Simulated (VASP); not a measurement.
All values below come from PBE GGA, VASP's PBE PAW potentials (set 64) (plane waves; VASP 6.6.1).

A VASP calculation is set up with these files.

**INCAR**
```
SYSTEM = CdS
PREC = Accurate
ENCUT = 500
EDIFF = 1E-6
NELM = 100
ALGO = Normal
LREAL = .FALSE.
LASPH = .TRUE.
ISMEAR = 0
SIGMA = 0.05
GGA = PE
LMAXMIX = 4
LWAVE = .FALSE.
LCHARG = .FALSE.
IBRION = 2
ISIF = 3
NSW = 40
EDIFFG = -0.02
PSTRESS = 300
```

### POSCAR
```
CdS
1.0
  0.0000000000   2.6959652551   2.6959652551
  2.6959652551   0.0000000000   2.6959652551
  2.6959652551   2.6959652551   0.0000000000
Cd S
1 1
Direct
  1.0000000000   1.0000000000   1.0000000000
  0.2500000000   0.2500000000   0.2500000000
```

KPOINTS:
```
Automatic mesh
0
Gamma
9 9 9
0 0 0
```

POTCAR, in this order: Cd S (PBE.64 set). Program: vasp_std.

Task: What does the run give for the energy per atom (σ→0, without the pV term) and band gap (on the k-mesh)?

Result: 
```json
{
 "energy per atom (σ→0)": "-2.603 eV/atom",
 "band gap (on the k-mesh)": "1.61 eV"
}
```

**OSZICAR**
```
...
DAV:   7    -0.520853016622E+01    0.30116E-01   -0.35639E-01   965   0.505E+00    0.393E+00
DAV:   8    -0.520682106956E+01    0.17091E-02   -0.41971E-02   980   0.340E+00    0.601E-01
DAV:   9    -0.520653009656E+01    0.29097E-03   -0.53901E-03  1020   0.139E+00    0.156E-01
DAV:  10    -0.520656325569E+01   -0.33159E-04   -0.42548E-04   980   0.369E-01    0.647E-02
DAV:  11    -0.520659141631E+01   -0.28161E-04   -0.54912E-05   960   0.743E-02    0.178E-02
DAV:  12    -0.520659845189E+01   -0.70356E-05   -0.30840E-05   993   0.908E-02    0.136E-02
DAV:  13    -0.520659768890E+01    0.76299E-06   -0.77271E-06  1015   0.501E-02
   1 F= 0.21315009E+01 E0= 0.21315009E+01  d E =0.213150E+01
```

The compound is CdS in the zinc blende structure, a metastable form; wurtzite is the usual one at ambient pressure. It was relaxed first under an external pressure of 30 GPa, where real CdS takes the rock-salt structure, so this compressed cell is hypothetical. F and E0 in the last line of OSZICAR include the pV term.
